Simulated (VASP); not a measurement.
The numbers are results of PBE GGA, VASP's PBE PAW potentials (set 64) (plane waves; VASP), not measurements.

A VASP calculation is set up with these files.

INCAR:
```
SYSTEM = NiGe
PREC = Accurate
ENCUT = 300
EDIFF = 1E-6
NELM = 100
ALGO = Normal
LREAL = .FALSE.
LASPH = .TRUE.
ISMEAR = 0
SIGMA = 0.05
GGA = PE
LMAXMIX = 4
LWAVE = .FALSE.
LCHARG = .FALSE.
ISIF = 2
```

### KPOINTS
```
Automatic mesh
0
Gamma
4 5 3
0 0 0
```

File POSCAR:
```
NiGe
1.0
  5.3104630000   0.0000000000   0.0000000000
  0.0000000000   3.4384970000   0.0000000000
  0.0000000000   0.0000000000   5.7499550000
Ni Ge
4 4
Direct
  0.5055400000   0.2500000000   0.6907300000
  0.4944600000   0.7500000000   0.3092700000
  0.9944600000   0.7500000000   0.1907300000
  0.0055400000   0.2500000000   0.8092700000
  0.6896600000   0.2500000000   0.0869800000
  0.3103400000   0.7500000000   0.9130200000
  0.8103400000   0.7500000000   0.5869800000
  0.1896600000   0.2500000000   0.4130200000
```

POTCAR, in this order: Ni Ge_d (PBE.64 set). Program: vasp_std.

What VASP printed:

OSZICAR:
```
       N       E                     dE             d eps       ncg     rms          rms(c)
DAV:   1     0.830788162335E+03    0.83079E+03   -0.29365E+04  2334   0.324E+03
DAV:   2     0.110460027292E+03   -0.72033E+03   -0.69219E+03  2052   0.773E+02
DAV:   3    -0.383835798451E+02   -0.14884E+03   -0.14358E+03  2126   0.220E+02
DAV:   4    -0.469546099755E+02   -0.85710E+01   -0.84797E+01  2299   0.618E+01
DAV:   5    -0.471259106034E+02   -0.17130E+00   -0.17117E+00  2253   0.938E+00    0.225E+01
DAV:   6    -0.533351434508E+02   -0.62092E+01   -0.83503E+01  2226   0.877E+01    0.300E+01
DAV:   7    -0.423395994848E+02    0.10996E+02   -0.29162E+01  2199   0.593E+01    0.351E+00
DAV:   8    -0.424569149985E+02   -0.11732E+00   -0.34984E+00  2395   0.114E+01    0.350E+00
DAV:   9    -0.423595937222E+02    0.97321E-01   -0.62079E-01  2423   0.720E+00    0.461E-01
DAV:  10    -0.423600015184E+02   -0.40780E-03   -0.42119E-02  2210   0.196E+00    0.269E-01
DAV:  11    -0.423598707116E+02    0.13081E-03   -0.28351E-03  2743   0.433E-01    0.116E-01
DAV:  12    -0.423599096625E+02   -0.38951E-04   -0.28291E-04  2363   0.131E-01    0.363E-02
DAV:  13    -0.423598966777E+02    0.12985E-04   -0.37589E-05  2824   0.583E-02    0.579E-03
DAV:  14    -0.423598966040E+02    0.73738E-07   -0.91436E-06  1904   0.196E-02
   1 F= -.42359897E+02 E0= -.42357315E+02  d E =-.516330E-02
```

**OUTCAR**
```
------------------------ aborting loop because EDIFF is reached ----------------------------------------
  FORCE on cell =-STRESS in cart. coord.  units (eV):
  Direction    XX          YY          ZZ          XY          YZ          ZX
  --------------------------------------------------------------------------------------
  Total        4.2467144      3.4269670      3.8445945      0.0000000      0.0000000      0.0000000
  in kB       64.8034543     52.2943807     58.6672384      0.0000000      0.0000000      0.0000000
  external PRESSURE =      58.5883578 kB  Pullay stress =       0.0000000 kB
  volume of cell :      104.99
      direct lattice vectors                 reciprocal lattice vectors
     5.310463000  0.000000000  0.000000000     0.188307498  0.000000000  0.000000000
     0.000000000  3.438497000  0.000000000     0.000000000  0.290824741  0.000000000
     0.000000000  0.000000000  5.749955000     0.000000000  0.000000000  0.173914405
 POSITION                                       TOTAL-FORCE (eV/Angst)
 -----------------------------------------------------------------------------------
      2.68465      0.85962      3.97167         0.092736     -0.000000     -0.055568
      2.62581      2.57887      1.77829        -0.092736     -0.000000      0.055568
      5.28104      2.57887      1.09669        -0.092736     -0.000000     -0.055568
      0.02942      0.85962      4.65327         0.092736     -0.000000      0.055568
      3.66241      0.85962      0.50013        -0.083050      0.000000      0.032280
      1.64805      2.57887      5.24982         0.083050     -0.000000     -0.032280
      4.30328      2.57887      3.37511         0.083050     -0.000000      0.032280
      1.00718      0.85962      2.37485        -0.083050     -0.000000     -0.032280
 -----------------------------------------------------------------------------------
    total drift:                                0.000000      0.000000      0.000000
  FREE ENERGIE OF THE ION-ELECTRON SYSTEM (eV)
  ---------------------------------------------------
  free  energy   TOTEN  =       -42.3598966040 eV

  energy  without entropy=      -42.3547333007  energy(sigma->0) =      -42.35731495
```
(Selected blocks of OUTCAR.)

At this cut-off the stress carries a Pulay error, which pulls relaxed volumes low.

The structure comes from a computed database's NiGe entry (Pnma), with its cell rescaled; how it stands against other phases isn't given here. The cell was not relaxed at this level, and the large positive pressure shows that it is compressed. The k-mesh is coarse (spacing up to 0.37 per Å, 2π included), so the numbers may not be converged in it. The run is not spin-polarised, so no magnetic state was tried.
